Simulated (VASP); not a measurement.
OSZICAR of a VASP run on C (graphite):

File OSZICAR:
```
       N       E                     dE             d eps       ncg     rms          rms(c)
DAV:   1     0.564220086154E+02    0.56422E+02   -0.93413E+03   672   0.145E+03
DAV:   2    -0.408861972028E+02   -0.97308E+02   -0.88260E+02   936   0.254E+02
DAV:   3    -0.454909148991E+02   -0.46047E+01   -0.45402E+01   840   0.563E+01
DAV:   4    -0.455564645167E+02   -0.65550E-01   -0.65374E-01   852   0.751E+00
DAV:   5    -0.455579082548E+02   -0.14437E-02   -0.14432E-02   816   0.109E+00    0.826E+00
DAV:   6    -0.416526031579E+02    0.39053E+01   -0.20725E+00   784   0.110E+01    0.599E+00
DAV:   7    -0.379480541458E+02    0.37045E+01   -0.35488E-01   784   0.684E+00    0.131E+00
DAV:   8    -0.394950750363E+02   -0.15470E+01   -0.11576E+00   732   0.912E+00    0.137E+00
DAV:   9    -0.403257990542E+02   -0.83072E+00   -0.12127E-01   792   0.344E+00    0.750E-01
DAV:  10    -0.401360508122E+02    0.18975E+00   -0.17298E-02   716   0.167E+00    0.627E-01
DAV:  11    -0.395374013056E+02    0.59865E+00   -0.22071E-01   720   0.478E+00    0.223E-01
DAV:  12    -0.397496890200E+02   -0.21229E+00   -0.51076E-02   708   0.276E+00    0.163E-01
DAV:  13    -0.397497579691E+02   -0.68949E-04   -0.33195E-04   868   0.169E-01    0.154E-01
DAV:  14    -0.397753080855E+02   -0.25550E-01   -0.68326E-03   700   0.102E+00    0.188E-01
DAV:  15    -0.397769197449E+02   -0.16117E-02   -0.38490E-04   852   0.251E-01    0.261E-01
DAV:  16    -0.397769113682E+02    0.83767E-05   -0.55818E-06   812   0.257E-02    0.270E-01
DAV:  17    -0.397763874053E+02    0.52396E-03   -0.16717E-04   760   0.164E-01    0.253E-01
DAV:  18    -0.397758305661E+02    0.55684E-03   -0.88586E-05   808   0.140E-01    0.557E-02
DAV:  19    -0.397752690155E+02    0.56155E-03   -0.28090E-03   716   0.631E-01    0.842E-01
DAV:  20    -0.397763221824E+02   -0.10532E-02   -0.16876E-04   784   0.175E-01    0.918E-01
DAV:  21    -0.397768981928E+02   -0.57601E-03   -0.30429E-04   716   0.210E-01    0.579E-01
DAV:  22    -0.397772918136E+02   -0.39362E-03   -0.14750E-04   796   0.147E-01    0.218E-01
DAV:  23    -0.397773960748E+02   -0.10426E-03   -0.42920E-05   792   0.713E-02    0.145E-01
DAV:  24    -0.397773995496E+02   -0.34749E-05   -0.80738E-05   824   0.881E-02    0.440E-02
DAV:  25    -0.397774007105E+02   -0.11609E-05   -0.24228E-05   784   0.512E-02    0.205E-02
DAV:  26    -0.397774061875E+02   -0.54770E-05   -0.33167E-06   848   0.185E-02    0.112E-02
DAV:  27    -0.397774077165E+02   -0.15290E-05   -0.53418E-06   780   0.208E-02    0.525E-03
DAV:  28    -0.397774082558E+02   -0.53930E-06   -0.25044E-06   772   0.128E-02
   1 F= -.39777408E+02 E0= -.39777408E+02  d E =-.397774E+02
       N       E                     dE             d eps       ncg     rms          rms(c)
DAV:   1    -0.397772778461E+02    0.12987E-03   -0.41093E-03   736   0.677E-01    0.428E-02
DAV:   2    -0.397771598815E+02    0.11796E-03   -0.10477E-04   760   0.111E-01    0.339E-02
DAV:   3    -0.397770917243E+02    0.68157E-04   -0.20171E-04   740   0.164E-01    0.245E-03
DAV:   4    -0.397772870914E+02   -0.19537E-03   -0.50566E-05   708   0.812E-02    0.282E-03
DAV:   5    -0.397772942527E+02   -0.71612E-05   -0.40340E-06   812   0.249E-02    0.115E-03
DAV:   6    -0.397772941592E+02    0.93456E-07   -0.79177E-07   540   0.114E-02
   2 F= -.39777294E+02 E0= -.39777294E+02  d E =0.114097E-03
       N       E                     dE             d eps       ncg     rms          rms(c)
DAV:   1    -0.397774379406E+02   -0.14369E-03   -0.19768E-03   736   0.469E-01    0.281E-02
DAV:   2    -0.397773782762E+02    0.59664E-04   -0.52590E-05   760   0.789E-02    0.223E-02
DAV:   3    -0.397773491378E+02    0.29138E-04   -0.89022E-05   740   0.109E-01    0.153E-03
DAV:   4    -0.397774310578E+02   -0.81920E-04   -0.22487E-05   720   0.547E-02    0.202E-03
DAV:   5    -0.397774356188E+02   -0.45610E-05   -0.19896E-06   716   0.176E-02    0.878E-04
DAV:   6    -0.397774349530E+02    0.66574E-06   -0.32640E-07   528   0.701E-03
   3 F= -.39777435E+02 E0= -.39777435E+02  d E =-.266972E-04
```

Question: Which electronic solver shows in the log?

Answer: It is blocked Davidson (ALGO = Normal, or the opening steps of other solvers). The INCAR had ALGO = Normal.

Question: Can the final energy be trusted as converged?

Answer: The run converged. It stopped with EDIFF = 1E-6, NELM = 100, NSW = 40 and EDIFFG = -0.02 after 3 ionic steps (r2SCAN meta-GGA, plane waves, VASP's PBE PAW potentials (set 64)).

The compound is C in the graphite structure. This run relaxes it. Symmetry was kept, so distortions that lower it aren't found.
